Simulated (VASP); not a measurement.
Here is the system:

```yaml
crystal:
  lattice:
    - [0.00000, 3.16061, 3.16061]
    - [3.16061, 0.00000, 3.16061]
    - [3.16061, 3.16061, 0.00000]
  atoms:
    - { symbol: Mg, position: [0.25000, 0.25000, 0.25000] }
    - { symbol: Mg, position: [0.75000, 0.75000, 0.75000] }
    - { symbol: Si, position: [0.00000, 0.00000, 0.00000] }
```

The numbers are results of r2SCAN+rVV10, VASP's PBE PAW potentials (set 64) (plane waves; VASP), not measurements. Settings: 520 eV cut-off, 7×7×7 Γ-centred mesh, tetrahedra with Blöchl corrections, potentials Mg Si.

Question: What does the run give for the energy per atom (σ→0), band gap (over mesh and band path) with the smallest direct gap where there is one?

Answer: 
The band gap (over mesh and band path) is 0.40 eV, the smallest direct gap (over mesh and band path) is 2.46 eV and the energy per atom (σ→0) comes out as -5.786 eV/atom.

The absolute energy has meaning only against runs of the same code, potentials and settings.

The compound is Mg2Si in the antifluorite structure. It was relaxed first.
